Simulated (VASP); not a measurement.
All values below come from LDA (Ceperley-Alder, Perdew-Zunger), VASP's LDA PAW potentials (set 64) (plane waves; VASP 6.6.1).

VASP input:

### KPOINTS
```
Automatic mesh
0
Gamma
3 3 3
0 0 0
```

QPOINTS:
```
k-points along high-symmetry lines
13
Line-mode
Cartesian
  0.000000   0.000000   0.000000 ! GAMMA
  0.000000   0.312117   0.000000 ! H

  0.000000   0.312117   0.000000 ! H
  0.156059   0.156059   0.000000 ! N

  0.156059   0.156059   0.000000 ! N
  0.000000   0.000000   0.000000 ! GAMMA

  0.000000   0.000000   0.000000 ! GAMMA
  0.156059   0.156059   0.156059 ! P

  0.156059   0.156059   0.156059 ! P
  0.000000   0.312117   0.000000 ! H

  0.156059   0.156059   0.156059 ! P
  0.156059   0.156059   0.000000 ! N
```

**POSCAR**
```
W
1
   -6.4078502396     6.4078502396     6.4078502396
    6.4078502396    -6.4078502396     6.4078502396
    6.4078502396     6.4078502396    -6.4078502396
W
64
Direct
  0.0000000000   0.0000000000   0.0000000000
  0.0000000000   0.0000000000   0.2500000000
  0.0000000000   0.0000000000   0.5000000000
  0.0000000000   0.0000000000   0.7500000000
  0.0000000000   0.2500000000   0.0000000000
  0.0000000000   0.2500000000   0.2500000000
  0.0000000000   0.2500000000   0.5000000000
  0.0000000000   0.2500000000   0.7500000000
  0.0000000000   0.5000000000   0.0000000000
  0.0000000000   0.5000000000   0.2500000000
  0.0000000000   0.5000000000   0.5000000000
  0.0000000000   0.5000000000   0.7500000000
  0.0000000000   0.7500000000   0.0000000000
  0.0000000000   0.7500000000   0.2500000000
  0.0000000000   0.7500000000   0.5000000000
  0.0000000000   0.7500000000   0.7500000000
  0.2500000000   0.0000000000   0.0000000000
  0.2500000000   0.0000000000   0.2500000000
  0.2500000000   0.0000000000   0.5000000000
  0.2500000000   0.0000000000   0.7500000000
  0.2500000000   0.2500000000   0.0000000000
  0.2500000000   0.2500000000   0.2500000000
  0.2500000000   0.2500000000   0.5000000000
  0.2500000000   0.2500000000   0.7500000000
  0.2500000000   0.5000000000   0.0000000000
  0.2500000000   0.5000000000   0.2500000000
  0.2500000000   0.5000000000   0.5000000000
  0.2500000000   0.5000000000   0.7500000000
  0.2500000000   0.7500000000   0.0000000000
  0.2500000000   0.7500000000   0.2500000000
  0.2500000000   0.7500000000   0.5000000000
  0.2500000000   0.7500000000   0.7500000000
  0.5000000000   0.0000000000   0.0000000000
  0.5000000000   0.0000000000   0.2500000000
  0.5000000000   0.0000000000   0.5000000000
  0.5000000000   0.0000000000   0.7500000000
  0.5000000000   0.2500000000   0.0000000000
  0.5000000000   0.2500000000   0.2500000000
  0.5000000000   0.2500000000   0.5000000000
  0.5000000000   0.2500000000   0.7500000000
  0.5000000000   0.5000000000   0.0000000000
  0.5000000000   0.5000000000   0.2500000000
  0.5000000000   0.5000000000   0.5000000000
  0.5000000000   0.5000000000   0.7500000000
  0.5000000000   0.7500000000   0.0000000000
  0.5000000000   0.7500000000   0.2500000000
  0.5000000000   0.7500000000   0.5000000000
  0.5000000000   0.7500000000   0.7500000000
  0.7500000000   0.0000000000   0.0000000000
  0.7500000000   0.0000000000   0.2500000000
  0.7500000000   0.0000000000   0.5000000000
  0.7500000000   0.0000000000   0.7500000000
  0.7500000000   0.2500000000   0.0000000000
  0.7500000000   0.2500000000   0.2500000000
  0.7500000000   0.2500000000   0.5000000000
  0.7500000000   0.2500000000   0.7500000000
  0.7500000000   0.5000000000   0.0000000000
  0.7500000000   0.5000000000   0.2500000000
  0.7500000000   0.5000000000   0.5000000000
  0.7500000000   0.5000000000   0.7500000000
  0.7500000000   0.7500000000   0.0000000000
  0.7500000000   0.7500000000   0.2500000000
  0.7500000000   0.7500000000   0.5000000000
  0.7500000000   0.7500000000   0.7500000000
```

**INCAR**
```
SYSTEM = W
PREC = Accurate
ENCUT = 400
EDIFF = 1E-7
NELM = 100
ALGO = Normal
LREAL = .FALSE.
LASPH = .TRUE.
ISMEAR = 1
SIGMA = 0.1
LMAXMIX = 6
LWAVE = .FALSE.
LCHARG = .FALSE.
IBRION = 6
NFREE = 2
POTIM = 0.015
NSW = 1
ISIF = 2
LPHON_DISPERSION = .TRUE.
```

POTCAR, in this order: W_sv (LDA.64 set). Program: vasp_std.

The run wrote:

File OSZICAR:
```
       N       E                     dE             d eps       ncg     rms          rms(c)
DAV:   1     0.126489234194E+05    0.12649E+05   -0.43014E+05  4312   0.167E+03
DAV:   2     0.114489230442E+03   -0.12534E+05   -0.12210E+05  4296   0.599E+02
DAV:   3    -0.874487582721E+03   -0.98898E+03   -0.90851E+03  4788   0.157E+02
DAV:   4    -0.942890613719E+03   -0.68403E+02   -0.65972E+02  5232   0.316E+01
DAV:   5    -0.945576600501E+03   -0.26860E+01   -0.26589E+01  5256   0.581E+00    0.158E+02
DAV:   6    -0.908858925291E+03    0.36718E+02   -0.53942E+01  4904   0.136E+01    0.596E+01
DAV:   7    -0.899638478451E+03    0.92204E+01   -0.26046E+01  5000   0.856E+00    0.460E+00
DAV:   8    -0.899241572371E+03    0.39691E+00   -0.65664E-01  5280   0.148E+00    0.804E-01
DAV:   9    -0.899233331464E+03    0.82409E-02   -0.29159E-02  5168   0.238E-01    0.296E-01
DAV:  10    -0.899233738290E+03   -0.40683E-03   -0.17220E-03  5040   0.528E-02    0.351E-01
DAV:  11    -0.899233590699E+03    0.14759E-03   -0.60093E-04  4928   0.318E-02    0.649E-03
DAV:  12    -0.899233592419E+03   -0.17193E-05   -0.15770E-05  5960   0.505E-03    0.119E-02
DAV:  13    -0.899233592137E+03    0.28107E-06   -0.16587E-06  4808   0.221E-03    0.992E-04
DAV:  14    -0.899233592150E+03   -0.12762E-07   -0.37373E-08  2992   0.382E-04
   1 F= -.89923359E+03 E0= -.89921245E+03  d E =-.634137E-01
 Found     1 degrees of freedom:
       N       E                     dE             d eps       ncg     rms          rms(c)
DAV:   1    -0.899221687123E+03    0.11905E-01   -0.69622E-01  6880   0.304E+00    0.218E-01
DAV:   2    -0.899231978746E+03   -0.10292E-01   -0.11414E-01  7094   0.521E-01    0.129E-01
DAV:   3    -0.899232005680E+03   -0.26933E-04   -0.22357E-03  8040   0.799E-02    0.781E-02
DAV:   4    -0.899231970085E+03    0.35595E-04   -0.33180E-04  7647   0.481E-02    0.325E-02
DAV:   5    -0.899231953404E+03    0.16681E-04   -0.10293E-04  7712   0.376E-02    0.102E-02
DAV:   6    -0.899231953012E+03    0.39143E-06   -0.16915E-05  7912   0.836E-03    0.705E-03
DAV:   7    -0.899231952459E+03    0.55309E-06   -0.25843E-06  7616   0.497E-03    0.370E-03
DAV:   8    -0.899231952377E+03    0.82378E-07   -0.98345E-07  7192   0.299E-03
   2 F= -.89923195E+03 E0= -.89921083E+03  d E =-.633652E-01
       N       E                     dE             d eps       ncg     rms          rms(c)
DAV:   1    -0.899200697675E+03    0.31255E-01   -0.21694E+00  6805   0.438E+00    0.398E-01
DAV:   2    -0.899231940251E+03   -0.31243E-01   -0.34561E-01  6590   0.919E-01    0.233E-01
DAV:   3    -0.899232091389E+03   -0.15114E-03   -0.68321E-03  8112   0.157E-01    0.141E-01
DAV:   4    -0.899232018496E+03    0.72893E-04   -0.10647E-03  7815   0.971E-02    0.695E-02
DAV:   5    -0.899231958067E+03    0.60429E-04   -0.35501E-04  7704   0.666E-02    0.182E-02
DAV:   6    -0.899231954996E+03    0.30713E-05   -0.67157E-05  8152   0.186E-02    0.130E-02
DAV:   7    -0.899231952529E+03    0.24672E-05   -0.13688E-05  7712   0.116E-02    0.642E-03
DAV:   8    -0.899231952404E+03    0.12535E-06   -0.26561E-06  7624   0.472E-03    0.279E-03
DAV:   9    -0.899231952364E+03    0.39974E-07   -0.82552E-07  7472   0.293E-03
   3 F= -.89923195E+03 E0= -.89921083E+03  d E =-.633652E-01
```

OUTCAR:
```
------------------------ aborting loop because EDIFF is reached ----------------------------------------
  FORCE on cell =-STRESS in cart. coord.  units (eV):
  Direction    XX          YY          ZZ          XY          YZ          ZX
  --------------------------------------------------------------------------------------
  Total     -114.9007871   -114.9041992   -114.9041992      0.0000000      0.0000000      0.0000000
  in kB     -174.9188186   -174.9240131   -174.9240131      0.0000000      0.0000000      0.0000000
  external PRESSURE =    -174.9222816 kB  Pullay stress =       0.0000000 kB
  volume of cell :     1052.44
      direct lattice vectors                 reciprocal lattice vectors
    -6.407850240  6.407850240  6.407850240     0.000000000  0.078029289  0.078029289
     6.407850240 -6.407850240  6.407850240     0.078029289  0.000000000  0.078029289
     6.407850240  6.407850240 -6.407850240     0.078029289  0.078029289  0.000000000
 POSITION                                       TOTAL-FORCE (eV/Angst)
 -----------------------------------------------------------------------------------
     -0.01500      0.00000      0.00000         0.219484      0.000000     -0.000000
      1.60196      1.60196     -1.60196        -0.017393     -0.008123      0.008123
      3.20393      3.20393     -3.20393         0.001336     -0.004515      0.004515
      4.80589      4.80589     -4.80589        -0.018491     -0.008850      0.008850
      1.60196     -1.60196      1.60196        -0.017393      0.008123     -0.008123
      3.20393      0.00000      0.00000        -0.038477      0.000000     -0.000000
      4.80589      1.60196     -1.60196         0.003155      0.000841     -0.000841
      6.40785      3.20393     -3.20393        -0.002026      0.000017     -0.000017
      3.20393     -3.20393      3.20393         0.001336      0.004515     -0.004515
      4.80589     -1.60196      1.60196         0.003155     -0.000841      0.000841
      6.40785      0.00000      0.00000        -0.012494      0.000000     -0.000000
      8.00981      1.60196     -1.60196         0.003151     -0.000840      0.000840
      4.80589     -4.80589      4.80589        -0.018491      0.008850     -0.008850
      6.40785     -3.20393      3.20393        -0.002026     -0.000017      0.000017
      8.00981     -1.60196      1.60196         0.003151      0.000840     -0.000840
      9.61178      0.00000      0.00000        -0.040233      0.000000     -0.000000
     -1.60196      1.60196      1.60196        -0.018491      0.008850      0.008850
      0.00000      3.20393      0.00000         0.003652     -0.000248     -0.000000
      1.60196      4.80589     -1.60196        -0.000732      0.000866      0.001996
      3.20393      6.40785     -3.20393        -0.000526     -0.000000      0.002319
      0.00000      0.00000      3.20393         0.003652      0.000000     -0.000248
      1.60196      1.60196      1.60196        -0.017393     -0.008123     -0.008123
      3.20393      3.20393      0.00000        -0.000437     -0.002217     -0.000000
      4.80589      4.80589     -1.60196        -0.000734     -0.002001     -0.000789
      1.60196     -1.60196      4.80589        -0.000732      0.001996      0.000866
      3.20393      0.00000      3.20393        -0.000437     -0.000000     -0.002217
      4.80589      1.60196      1.60196         0.003155      0.000841      0.000841
      6.40785      3.20393      0.00000         0.000663     -0.000005     -0.000000
      3.20393     -3.20393      6.40785        -0.000526      0.002319     -0.000000
      4.80589     -1.60196      4.80589        -0.000734     -0.000789     -0.002001
      6.40785      0.00000      3.20393         0.000663     -0.000000     -0.000005
      8.00981      1.60196      1.60196         0.003151     -0.000840     -0.000840
     -3.20393      3.20393      3.20393         0.001336      0.004515      0.004515
     -1.60196      4.80589      1.60196        -0.000734     -0.000789      0.002001
      0.00000      6.40785      0.00000        -0.003057     -0.000000     -0.000000
      1.60196      8.00981     -1.60196        -0.000732     -0.000866      0.001996
     -1.60196      1.60196      4.80589        -0.000734      0.002001     -0.000789
      0.00000      3.20393      3.20393        -0.002026     -0.000017     -0.000017
      1.60196      4.80589      1.60196        -0.000732      0.000866     -0.001996
      3.20393      6.40785      0.00000        -0.001388      0.000000     -0.000000
      0.00000      0.00000      6.40785        -0.003057      0.000000     -0.000000
      1.60196      1.60196      4.80589        -0.000732     -0.001996      0.000866
      3.20393      3.20393      3.20393         0.001336     -0.004515     -0.004515
      4.80589      4.80589      1.60196        -0.000734     -0.002001      0.000789
      1.60196     -1.60196      8.00981        -0.000732      0.001996     -0.000866
      3.20393      0.00000      6.40785        -0.001388      0.000000     -0.000000
      4.80589      1.60196      4.80589        -0.000734      0.000789     -0.002001
      6.40785      3.20393      3.20393        -0.002026      0.000017      0.000017
     -4.80589      4.80589      4.80589        -0.017393      0.008123      0.008123
     -3.20393      6.40785      3.20393        -0.000437      0.000000      0.002217
     -1.60196      8.00981      1.60196        -0.000734      0.000789      0.002001
      0.00000      9.61178      0.00000         0.003652      0.000248     -0.000000
     -3.20393      3.20393      6.40785        -0.000437      0.002217     -0.000000
     -1.60196      4.80589      4.80589         0.003155     -0.000841     -0.000841
      0.00000      6.40785      3.20393         0.000663     -0.000000      0.000005
      1.60196      8.00981      1.60196        -0.000732     -0.000866     -0.001996
     -1.60196      1.60196      8.00981        -0.000734      0.002001      0.000789
      0.00000      3.20393      6.40785         0.000663      0.000005     -0.000000
      1.60196      4.80589      4.80589         0.003151      0.000840      0.000840
      3.20393      6.40785      3.20393        -0.000526     -0.000000     -0.002319
      0.00000      0.00000      9.61178         0.003652      0.000000      0.000248
      1.60196      1.60196      8.00981        -0.000732     -0.001996     -0.000866
      3.20393      3.20393      6.40785        -0.000526     -0.002319     -0.000000
      4.80589      4.80589      4.80589        -0.018491     -0.008850     -0.008850
 -----------------------------------------------------------------------------------
    total drift:                               -0.000874      0.000000      0.000000
  FREE ENERGIE OF THE ION-ELECTRON SYSTEM (eV)
  ---------------------------------------------------
  free  energy   TOTEN  =      -899.2319523636 eV

  energy  without entropy=     -899.1685871364  energy(sigma->0) =     -899.21083062
```
(Selected blocks of OUTCAR.)

The cell is a supercell, built from W (bcc) stretched evenly beyond its equilibrium volume, hence the large negative pressure. The forces and energy are those of the stretched crystal, not of tungsten at equilibrium.
